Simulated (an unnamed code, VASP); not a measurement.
## Si2WN4 (WSi2N4 monolayer) in two plane-wave programs

Wanted: the spread between two codes on one cell, functional and k mesh. The cell is taken from a series of runs on this material, whose earlier steps may have relaxed, scaled, displaced or heated it; both programs get it as it stands.

Main program and level: unnamed code; plane waves, with VASP 6.6.1 beside it; PBE with D3(BJ).

### 1. Starting point

The cell holds 7 atoms: 4 N, 2 Si and 1 W. Its edges and angles: a = 2.890 Å, b = 2.890 Å, c = 25.077 Å, α = 90.0°, β = 90.0°, γ = 120.0°. Vacuum lies along c.

Coordinates:

```xyz
7
Lattice="2.8898 0.0000 0.0000 -1.4449 2.5026 0.0000 0.0000 0.0000 25.0769" Properties=species:S:1:pos:R:3
N     0.0000    0.0000    9.0000
N     0.0000    1.6684   11.2747
N     0.0000    1.6684   13.8022
N     0.0000    0.0000   16.0769
Si    0.0000    1.6684    9.5230
Si    0.0000    1.6684   15.5539
W     0.0000    0.0000   12.5384
```

### 2. VASP: single point, PBE with D3(BJ)

A single point takes one fixed geometry, so differences don't come from the geometry; what else differs is listed under the comparison.

Lines of VASP's logs that name or quote its potential files are left out.

Contents of INCAR:

```
SYSTEM = Si2WN4
PREC = Accurate
ENCUT = 520
EDIFF = 1E-06
NELM = 120
ISMEAR = -1
SIGMA = 0.02585
LREAL = .FALSE.
ALGO = Normal
GGA = PE
IVDW = 12
NBANDS = 24
LASPH = .TRUE.
LORBIT = 11
LWAVE = .FALSE.
LCHARG = .FALSE.
ISIF = 2
LDIPOL = .TRUE.
IDIPOL = 3
DIPOL = 0.5 0.5 0.5
LVHAR = .TRUE.
GGA_COMPAT = .FALSE.
EFERMI = MIDGAP
NELMDL = -8
KPAR = 2
```

Contents of POSCAR:

```
Si2WN4
1.0
    2.8897842238      0.0000000000      0.0000000000
   -1.4448921119      2.5026265492      0.0000000000
    0.0000000000      0.0000000000     25.0768677738
N Si W
4 2 1
Direct
    0.0000000000      0.0000000000      0.3588964970
    0.3333333333      0.6666666667      0.4496046958
    0.3333333333      0.6666666667      0.5503953042
    0.0000000000      0.0000000000      0.6411035030
    0.3333333333      0.6666666667      0.3797525646
    0.3333333333      0.6666666667      0.6202474354
    0.0000000000      0.0000000000      0.5000000000
```

Contents of KPOINTS:

```
Automatic mesh
0
Gamma
18 18 1
0 0 0
```

Potentials, in the order of the species: N, Si and W (PBE family, release 64).

Command:

```bash
mpirun -np 2 vasp_std
```

Numbers of over 12 decimals in the logs are rounded to 6 here.

The program printed:

```text
[banner, memory and clock lines left out]
running    2 mpi-ranks, on    1 nodes
 distrk:  each k-point on    1 cores,    2 groups
 distr:  one band on    1 cores,    1 groups

 POSCAR found type information on POSCAR N SiW
 POSCAR found :  3 types and       7 ions
 LDA part: xc-table for (Slater+PW92), standard interpolation
 POSCAR, INCAR and KPOINTS ok, starting setup
 FFT: planning ... GRIDC
 FFT: planning ... GRID_SOFT
 FFT: planning ... GRID
 WAVECAR not read
 entering main loop
       N       E                     dE             d eps       ncg     rms          rms(c)
DAV:   1     0.264543375149E+03    0.26454E+03   -0.14687E+04  1776   0.117E+03
DAV:   2    -0.403773744816E+02   -0.30492E+03   -0.29229E+03  2648   0.285E+02
DAV:   3    -0.722142580373E+02   -0.31837E+02   -0.31567E+02  2312   0.101E+02
DAV:   4    -0.731033234674E+02   -0.88907E+00   -0.88613E+00  2392   0.200E+01
DAV:   5    -0.731317780068E+02   -0.28455E-01   -0.28444E-01  2264   0.318E+00
DAV:   6    -0.731330666257E+02   -0.12886E-02   -0.12883E-02  2528   0.701E-01
DAV:   7    -0.731331124150E+02   -0.45789E-04   -0.45788E-04  2352   0.118E-01
DAV:   8    -0.731331143358E+02   -0.19208E-05   -0.19208E-05  2336   0.225E-02    0.412E+01
DAV:   9    -0.639290321398E+02    0.92041E+01   -0.37738E+01  2344   0.360E+01    0.136E+01
DAV:  10    -0.637956109628E+02    0.13342E+00   -0.34308E+00  2520   0.126E+01    0.115E+01
DAV:  11    -0.636525674245E+02    0.14304E+00   -0.27444E-01  2624   0.483E+00    0.162E+00
DAV:  12    -0.636542617675E+02   -0.16943E-02   -0.81968E-02  2376   0.186E+00    0.874E-01
DAV:  13    -0.636530250188E+02    0.12367E-02   -0.29818E-03  2400   0.452E-01    0.760E-01
DAV:  14    -0.636513161874E+02    0.17088E-02   -0.31147E-03  2384   0.308E-01    0.168E-01
[...]
DAV:  21    -0.636515860130E+02   -0.30546E-04   -0.12238E-06  1768   0.605E-03    0.225E-03
DAV:  22    -0.636516189975E+02   -0.32985E-04   -0.23671E-06  1680   0.612E-03    0.138E-03
DAV:  23    -0.636516337595E+02   -0.14762E-04   -0.77995E-07  1704   0.299E-03    0.625E-04
DAV:  24    -0.636516401183E+02   -0.63588E-05   -0.27379E-07  1656   0.179E-03    0.420E-04
DAV:  25    -0.636516446931E+02   -0.45748E-05   -0.23910E-07  1656   0.152E-03    0.357E-04
DAV:  26    -0.636516478846E+02   -0.31915E-05   -0.10920E-07  1624   0.117E-03    0.199E-04
DAV:  27    -0.636516490424E+02   -0.11578E-05   -0.42647E-08  1640   0.105E-03    0.393E-04
DAV:  28    -0.636516494005E+02   -0.35814E-06   -0.17713E-08  1472   0.537E-04
   1 F= -.65486317E+02 E0= -.65486317E+02  d E =-.857423E-22
```

Parts of OUTCAR (step 2):

```text
ion  position               nearest neighbor table
   1  0.000  0.000  0.359-   5 1.75   5 1.75   5 1.75
   2  0.333  0.667  0.450-   5 1.75   7 2.09   7 2.09   7 2.09
   3  0.333  0.667  0.550-   6 1.75   7 2.09   7 2.09   7 2.09
   4  0.000  0.000  0.641-   6 1.75   6 1.75   6 1.75
   5  0.333  0.667  0.380-   1 1.75   1 1.75   1 1.75   2 1.75
   6  0.333  0.667  0.620-   4 1.75   4 1.75   4 1.75   3 1.75
   7  0.000  0.000  0.500-   2 2.09   3 2.09   2 2.09   3 2.09   2 2.09   3 2.09

  LATTYP: Found a hexagonal cell.
 ALAT       =     2.8897842238
 C/A-ratio  =     8.6777647851

 Subroutine GETGRP returns: Found 12 space group operations
 (whereof 12 operations were pure point group operations)

The static configuration has the point symmetry D_3h.

 Found     37 irreducible k-points:

   k-points           NKPTS =     37   k-points in BZ     NKDIM =     37   number of bands    NBANDS=     24

   dimension x,y,z NGX =    24 NGY =   24 NGZ =  192
   dimension x,y,z NGXF=    48 NGYF=   48 NGZF=  384

   ENCUT  =  520.0 eV  38.22 Ry    6.18 a.u.   5.37  5.37 46.63*2*pi/ulx,y,z

   NELECT =      34.0000    total number of electrons

 k-points in reciprocal lattice and weights: Automatic mesh
   0.00000000  0.00000000  0.00000000       0.003
   0.05555556 -0.00000000  0.00000000       0.019
   0.11111111 -0.00000000  0.00000000       0.019
   0.16666667 -0.00000000  0.00000000       0.019
   0.22222222 -0.00000000  0.00000000       0.019
   0.27777778  0.00000000  0.00000000       0.019
   0.33333333  0.00000000  0.00000000       0.019
   0.38888889 -0.00000000  0.00000000       0.019
   0.44444444 -0.00000000  0.00000000       0.019
[...]
0.33333333  0.27777778  0.00000000       0.037
   0.33333333  0.33333333  0.00000000       0.006

 dipolmoment           0.000000      0.000000      0.000000 electrons x Angstroem

 average (electrostatic) potential at core
       1 -68.9973       2 -68.7955       3 -68.7955       4 -68.9973       5 -90.3594
       6 -90.3594       7 -46.0167

 E-fermi :   1.0484

 k-point     1 :       0.0000    0.0000    0.0000
  band No.  band energies     occupation
    ...
     13      -3.9253      2.00000
     14      -2.6787      2.00000
     15      -2.6137      2.00000
     16      -2.6137      2.00000
     17      -0.1760      2.00000
     18       2.9484      0.00000
     19       2.9484      0.00000
     20       3.5893      0.00000
     21       3.5893      0.00000
     22       3.8463      0.00000
    ...

 k-point     2 :       0.0556   -0.0000    0.0000
  band No.  band energies     occupation
    ...
     13      -3.9320      2.00000
     14      -2.8272      2.00000
     15      -2.6831      2.00000
     16      -2.4847      2.00000
     17      -0.2066      2.00000
     18       2.8198      0.00000
     19       2.9467      0.00000
     20       3.4567      0.00000
     21       3.6858      0.00000
     22       4.0877      0.00000
    ...

 k-point     3 :       0.1111   -0.0000    0.0000
  band No.  band energies     occupation
    ...
     13      -3.8608      2.00000
     14      -3.0046      2.00000
     15      -2.8723      2.00000
     16      -2.4319      2.00000
     17      -0.3578      2.00000
     18       2.6759      0.00000
     19       2.9476      0.00000
     20       3.3452      0.00000
     21       3.9486      0.00000
     22       4.5467      0.00000
    ...

 Edisp (eV)   -1.83467

  Total      -0.11948    -0.11948     0.00862     0.00000     0.00000    -0.00000
  in kB      -1.05552    -1.05552     0.07619     0.00000     0.00000    -0.00000
  external pressure =       -0.68 kB  Pullay stress =        0.00 kB

  energy-cutoff  :      520.00
  volume of cell :      181.36
      direct lattice vectors                 reciprocal lattice vectors
     2.889784224  0.000000000  0.000000000     0.346046598  0.199790097  0.000000000
    -1.444892112  2.502626549  0.000000000     0.000000000  0.399580193  0.000000000
     0.000000000  0.000000000 25.076867774     0.000000000  0.000000000  0.039877389

 POSITION                                       TOTAL-FORCE (eV/Angst)
 -----------------------------------------------------------------------------------
      0.00000      0.00000      9.00000        -0.000000     -0.000000      0.021135
     -0.00000      1.66842     11.27468         0.000000      0.000000     -0.068120
     -0.00000      1.66842     13.80219         0.000000     -0.000000      0.068120
      0.00000      0.00000     16.07687        -0.000000     -0.000000     -0.021135
     -0.00000      1.66842      9.52300        -0.000000      0.000000     -0.010034
     -0.00000      1.66842     15.55386        -0.000000      0.000000      0.010034
      0.00000      0.00000     12.53843        -0.000000      0.000000      0.000000
 -----------------------------------------------------------------------------------
    total drift:                                0.000000     -0.000000     -0.000000

  FREE ENERGIE OF THE ION-ELECTRON SYSTEM (eV)
  ---------------------------------------------------
  free  energy   TOTEN  =       -65.4863172178 eV

  energy  without entropy=      -65.4863172178  energy(sigma->0) =      -65.48631722

 vacuum level on the upper side and lower side of the slab         5.199         5.199

 total charge
# of ion       s       p       d       tot
------------------------------------------
    1        1.228   2.681   0.000   3.909
    2        1.236   2.591   0.000   3.827
    3        1.236   2.591   0.000   3.827
    4        1.228   2.681   0.000   3.909
    5        0.680   0.973   0.000   1.652
    6        0.680   0.973   0.000   1.652
    7        0.610   0.903   4.369   5.882
--------------------------------------------------
tot          6.899  13.393   4.369  24.660

[... 3 further parts left out ...]
```

This run has no spin polarisation, so a moment on W, if there is one, isn't seen. The data set W keeps the semicore shell frozen, which is cheaper and a little less accurate.

### 3. The unnamed code: single point, PBE with D3(BJ)

The unnamed code runs on its default PAW (the set named soft_2) files.

The same cell, functional, mesh and smearing now go to the unnamed code, which takes its cutoff from its data sets.

Contents of input.yaml:

```yaml
crystal:
  lattice:
    - [2.8897842238, 0.0, 0.0]
    - [-1.4448921119, 2.5026265492, 0.0]
    - [0.0, 0.0, 25.0768677738]
  atoms:
    - { symbol: "N", position: [0.0, 0.0, 0.358896497] }
    - { symbol: Si, position: [0.3333333333, 0.6666666667, 0.3797525646] }
    - { symbol: "N", position: [0.3333333333, 0.6666666667, 0.4496046958] }
    - { symbol: W, position: [0.0, 0.0, 0.5] }
    - { symbol: "N", position: [0.3333333333, 0.6666666667, 0.5503953042] }
    - { symbol: Si, position: [0.3333333333, 0.6666666667, 0.6202474354] }
    - { symbol: "N", position: [0.0, 0.0, 0.641103503] }
kpoints:
  mp_grid: { grid: [18, 18, 1] }
  band_path:
    path: [[0, 0, 0], [0.5, 0, 0], [0.33333333, 0.33333333, 0], [0, 0, 0]]
    npoints: 16
hamiltonian:
  xc: pbe
  dispersion: d3bj
scf:
  occupations: { method: fermi_dirac, width: 0.02585 }
  convergence: { dr2_threshold: 1.0e-10 }
efield:
  axis: 3
  dipole_correction: true
  ramp_position: 0.97
  ramp_width: 0.06
  amplitude: 0
output:
  dos: { projected: true, e_range: [-6, 5] }
  write_potential: true
  write_density: true
  volumetric_format: npy
  elf: true
```

Command:

```bash
dft run input.yaml --threads 2 --pin off --max-ram 3072MiB --backend cpu --events-out ev --progress --plain --runs-dir out
```

The program printed:

```text
Engine: dft, aarch64-unknown-linux-gnu
Pseudopotentials: kind: paw
Pseudopotential: N, paw, valence charge 5, recommended cutoff 420 eV (normal), N.paw
Pseudopotential: Si, paw, valence charge 4, recommended cutoff 420 eV (normal), Si.paw
Pseudopotential: W, paw, valence charge 14, recommended cutoff 420 eV (normal), W.paw
Functional definition: PBE
  parameter kappa = 0.804
  parameter beta = 0.066725
  exchange = pbe_x(kappa = kappa, mu = beta*pi^2/3)
  correlation = pbe_c(beta = beta)
Crystal: 7 atoms, lattice volume = 181.357 Å³
Basis set: ecut = 420 eV, 3551 PW (Γ)
Bands: 28, of which v1, the nominal top of the filled ones, is band 21 counted from 1 (20 counted from 0)
Symmetry: 6 space group operations
k-points: 37 of 324 (time reversal used)
Non-local potential: N, projectors of the file, l = 0: 2, l = 1: 2, l = 2: 1
Non-local potential: Si, projectors of the file, l = 0: 2, l = 1: 2, l = 2: 2
Non-local potential: W, projectors of the file, l = 0: 3, l = 1: 2, l = 2: 2, l = 3: 1
PAW form: soft (Blöchl's): semilocal exchange-correlation on the pseudo side does not see the compensation charge
PAW one-centre angular grid: N, 110 points (default); XC on 64 Gauss nodes
PAW one-centre angular grid: Si, 110 points (default); XC on 64 Gauss nodes
PAW one-centre angular grid: W, 590 points (default); XC on 64 Gauss nodes
Initial density: superposition of atomic densities (neutral atoms: chi_scale 0, normalization atom), corrected by the library's trained network
Initial wavefunctions: pseudopotential atomic-orbital guess
Functional: x = pbe(κ = 0.804, μ = 0.219515), c = pbe(β = 0.066725)
SCF iter   1: F=—  HF=-13200.590186 eV  |F-HF|=—  |Δ(HF+E_count)|=         —  Δρ=3.81e-3  dr2=1.93e-2  ethr=1.77e-3  p=0.000 e·Å  D=2.21e-15 V/Å  ΔV_dip=-0.00 eV  dr2_dipole=2.29e-9  V_vac-E_F(+/−)=3.96/3.96 eV  ⟨swp⟩=10.7  Hψ=6995  notcnv=0  defer=6
efield: sawtooth ramp at fractional position 0.9700 (set: `efield.ramp_position`, or a place that a band, a saddle search or an elastic batch's reference lends), width 0.0600; the density the first Hamiltonian is built on has a dipole p = 0.000 e·Å; the dipole correction subtracts the counter field D = 2.21e-15 V/Å, which shifts the + side's vacuum level by -0.00 eV against the − side's; the planar-averaged density in the ramp window peaks in size at 1.7e-5 e/Å³
preconditioner: auto → none  [insulator: Δε(μ)=2.447 eV  Ē_g=12.303 eV  σ=0.026 eV  W_gap=1.00  n_scr=16 (ndim 8)  ℏωp=16.1 eV  f_vac=0.595  D(μ)=0.00/eV (n_scr^D=0)  ε∞_Penn≈2.7]
SCF iter   2: F=—  HF=-13200.594237 eV  |F-HF|=—  |Δ(HF+E_count)|=   4.05e-3  Δρ=2.51e-3  dr2=2.10e-2  ethr=4.58e-5  p=0.000 e·Å  D=3.38e-5 V/Å  ΔV_dip=-0.00 eV  dr2_dipole=3.09e-8  V_vac-E_F(+/−)=3.87/3.87 eV  ⟨swp⟩=4.6  Hψ=2895  notcnv=0  defer=60
SCF iter   3: F=—  HF=-13200.592108 eV  |F-HF|=—  |Δ(HF+E_count)|=   2.13e-3  Δρ=1.35e-3  dr2=4.47e-3  ethr=4.58e-5  p=-0.000 e·Å  D=-3.87e-5 V/Å  ΔV_dip=0.00 eV  dr2_dipole=5.35e-8  V_vac-E_F(+/−)=4.12/4.12 eV  ⟨swp⟩=3.5  Hψ=1748  notcnv=0  defer=60
SCF iter   4: F=—  HF=-13200.592822 eV  |F-HF|=—  |Δ(HF+E_count)|=   7.14e-4  Δρ=7.98e-4  dr2=1.25e-3  ethr=1.06e-5  p=0.000 e·Å  D=9.64e-5 V/Å  ΔV_dip=-0.00 eV  dr2_dipole=3.73e-7  V_vac-E_F(+/−)=4.10/4.10 eV  ⟨swp⟩=2.5  Hψ=1931  notcnv=0  defer=56
SCF iter   5: F=—  HF=-13200.592891 eV  |F-HF|=—  |Δ(HF+E_count)|=   6.85e-5  Δρ=1.85e-4  dr2=2.59e-5  ethr=2.99e-6  p=-0.000 e·Å  D=-1.08e-4 V/Å  ΔV_dip=0.00 eV  dr2_dipole=4.34e-7  V_vac-E_F(+/−)=4.12/4.12 eV  ⟨swp⟩=2.5  Hψ=1681  notcnv=0  defer=56
SCF iter   6: F=—  HF=-13200.592939 eV  |F-HF|=—  |Δ(HF+E_count)|=   4.83e-5  Δρ=7.94e-5  dr2=3.27e-5  ethr=6.17e-8  p=0.000 e·Å  D=4.39e-4 V/Å  ΔV_dip=-0.01 eV  dr2_dipole=7.41e-6  V_vac-E_F(+/−)=4.12/4.13 eV  ⟨swp⟩=3.3  Hψ=2184  notcnv=0  defer=56
SCF iter   7: F=—  HF=-13200.592938 eV  |F-HF|=—  |Δ(HF+E_count)|=   7.28e-7  Δρ=4.56e-5  dr2=7.74e-6  ethr=6.17e-8  p=-0.000 e·Å  D=-2.07e-4 V/Å  ΔV_dip=0.01 eV  dr2_dipole=1.64e-6  V_vac-E_F(+/−)=4.13/4.13 eV  ⟨swp⟩=2.1  Hψ=1297  notcnv=0  defer=56
SCF iter   8: F=—  HF=-13200.592938 eV  |F-HF|=—  |Δ(HF+E_count)|=   4.99e-7  Δρ=1.78e-5  dr2=1.11e-6  ethr=1.84e-8  p=-0.000 e·Å  D=-7.39e-5 V/Å  ΔV_dip=0.00 eV  dr2_dipole=2.28e-7  V_vac-E_F(+/−)=4.13/4.13 eV  ⟨swp⟩=1.9  Hψ=1155  notcnv=0  defer=56
SCF iter   9: F=—  HF=-13200.592965 eV  |F-HF|=—  |Δ(HF+E_count)|=   2.78e-5  Δρ=3.63e-6  dr2=2.36e-8  ethr=2.63e-9  p=-0.000 e·Å  D=-1.46e-5 V/Å  ΔV_dip=0.00 eV  dr2_dipole=5.64e-9  V_vac-E_F(+/−)=4.13/4.13 eV  ⟨swp⟩=2.3  Hψ=1454  notcnv=0  defer=56
SCF iter  10: F=—  HF=-13200.592965 eV  |F-HF|=—  |Δ(HF+E_count)|=   1.04e-8  Δρ=1.11e-6  dr2=1.59e-9  ethr=5.63e-11  p=0.000 e·Å  D=2.94e-6 V/Å  ΔV_dip=-0.00 eV  dr2_dipole=6.53e-11  V_vac-E_F(+/−)=4.13/4.13 eV  ⟨swp⟩=2.9  Hψ=2083  notcnv=0  defer=56
SCF iter  11: F=—  HF=-13200.592965 eV  |F-HF|=—  |Δ(HF+E_count)|=  4.24e-10  Δρ=4.70e-7  dr2=4.14e-10  ethr=3.79e-12  p=-0.000 e·Å  D=-2.10e-6 V/Å  ΔV_dip=0.00 eV  dr2_dipole=5.18e-11  V_vac-E_F(+/−)=4.13/4.13 eV  ⟨swp⟩=2.7  Hψ=1766  notcnv=0  defer=56
SCF iter  12: F=-13200.592965 eV  HF=-13200.592965 eV  |F-HF|=4.00e-11  |Δ(HF+E_count)|=  1.64e-11  Δρ=2.02e-7  dr2=9.39e-11  ethr=1.00e-12  p=-0.000 e·Å  D=-6.52e-8 V/Å  ΔV_dip=0.00 eV  dr2_dipole=4.63e-13  V_vac-E_F(+/−)=4.13/4.13 eV  ⟨swp⟩=11.9  Hψ=4229  notcnv=0
SCF 1 converged in 12 iterations: F = -13200.592965 eV  dr2 = 9.39e-11
  greatest PAW one-centre occupation: 1.000 electrons in one spin orbital (limit 2), on the W atom at site 3 (counted from 0), in its partial waves of l = 0
NSCF: frozen V_eff on 49 k-points
efield: sawtooth ramp at fractional position 0.9700 (kept from the solve that this one continues, or follows in the run), width 0.0600; the density the first Hamiltonian is built on has a dipole p = -0.000 e·Å; the dipole correction subtracts the counter field D = -6.52e-8 V/Å, which shifts the + side's vacuum level by +0.00 eV against the − side's; the planar-averaged density in the ramp window peaks in size at 1.6e-6 e/Å³
WARN: The output density's exchange-correlation potential varies sharply where the density is thin. Do not read a vacuum level from v_tot or v_xc, or from such a field of the output density. On a cell that repeats whose density bears no net charge and no dipole along the vacuum's axis use v_es (v_loc + v_h of the components); under efield.dipole_correction with no amplitude use v_es + v_field, which holds any externa [...]
SCF converged after 12 iterations
Free energy (F): -13200.592965 eV
Harris-Foulkes:  -13200.592965 eV  (|F-HF|=4.00e-11)
Internal energy: -13200.592965 eV  (E = F + TS)
E sigma→0 (E₀):  -13200.592965 eV
Fermi energy:    2.924278 eV
Dipole field:    D = 0.000001 V/Å  (p = 0.000001 e·Å, saw-weighted, corrected)
Work function:   Φ+ = 4.1311 eV   Φ− = 4.1311 eV
Levels:          The Fermi level and band energies are counted from a zero that moves with the ramp; work functions are not
--- Per-component energies (eV) ---
  E_band       = -565.553858
  E_kinetic    = 1076.522866
  E_local      = -44826.775844  (includes V_loc(G=0)·N_el)
  E_nonlocal   = 229.690176
  E_hartree    = 21904.274920
  E_xc         = -623.600220
  E_vxc        = -645.823659  (∫ρ·V_xc dr)
  E_paw        = -10098.287909  (= ΣΔE_a)
  E_vpaw       = -207.718666  (= ΣTr[D̂ρ^β])
  E_aug_tail   = 0.000360  (compensation charges beyond the density's cutoff)
  E_efield     = 0.000000  (sawtooth field / dipole correction)
  E_vefield    = 0.000000  (∫n·V_field dr)
  E_ewald      = 19139.417536
  E_disp       = -1.834850  (pairwise vdW)
  E_smearing   = -0.000000  (= −TS)
  E_closure    = -0.000000  (closes the sum)
  Σ components = -13200.592965   (vs F -13200.592965, Δ=0.00e0)
--- Band table (eV; the first three rows and the last of 37) ---
  k-point 0: bands = [... 17 lower, -0.8231, -0.7635, -0.7635, 1.7112, 4.8312, 4.8312, 5.4886, 5.4886, ... 3 higher]
  k-point 1: bands = [... 17 lower, -0.9745, -0.8321, -0.6309, 1.6811, 4.6984, 4.8301, 5.3467, 5.5852, ... 3 higher]
  k-point 2: bands = [... 17 lower, -1.1507, -1.0192, -0.5769, 1.5304, 4.5527, 4.8330, 5.2332, 5.8486, ... 3 higher]
  k-point 36: bands = [... 17 lower, -2.5603, -0.6403, 0.1048, 1.4060, 4.1801, 5.1775, 6.4980, 6.8747, ... 3 higher]
```

It took 23 s on 2 threads of Arm Neoverse V2, shared host; peak memory 0.5 GiB.

### 4. Side by side

Known differences besides the potentials themselves: the data sets hold 42 valence electrons in the unnamed code (on its default PAW (the set named soft_2) files) and 34 in VASP; the cutoff is 420 eV in the unnamed code and 520 eV in VASP. Total energies have different zeros and are not compared.

Both answers:

| quantity | unnamed code | VASP | difference |
| --- | --- | --- | --- |
| gap on the k mesh (eV) | 2.433 | 2.449 | -0.016 |

A gap on the mesh is an upper bound, since the band edges may lie between its points; neither run holds spin-orbit coupling, which can move the band edges of a compound of W. Where the cell holds vacuum, a pressure given here is an average over it and none of the material.

### 5. Summary of results

```yaml
difference_in_gap_on_the_k_mesh_single_point_pbe_with_d3_bj: -0.016 eV
```

The difference in gap on the k mesh is -0.016 eV (single point, PBE with D3(BJ)), within the 0.08 eV picked in this series as the mark of a large difference. The data sets hold unlike numbers of valence electrons (42 in the unnamed code and 34 in VASP), so part of the differences may come from the potentials. Such differences can come from data sets, numerical settings and the points named under the comparisons, not from the functional's error against experiment.

[Lines on the potential files, build, host, timing and source positions are cut from VASP's logs without a mark.]

[Logs are printed without paths, hosts, clocks, repeated set-up lines and the standing remarks that a program may print on its own settings, such as how far it seeks lower states.]

[Hosts, paths, dates, database ids (printed as entryN), source tags and the programs' standing remarks are cut or masked in the printed files.]

[VASP runs that did not converge can be left out without a line of their own.]
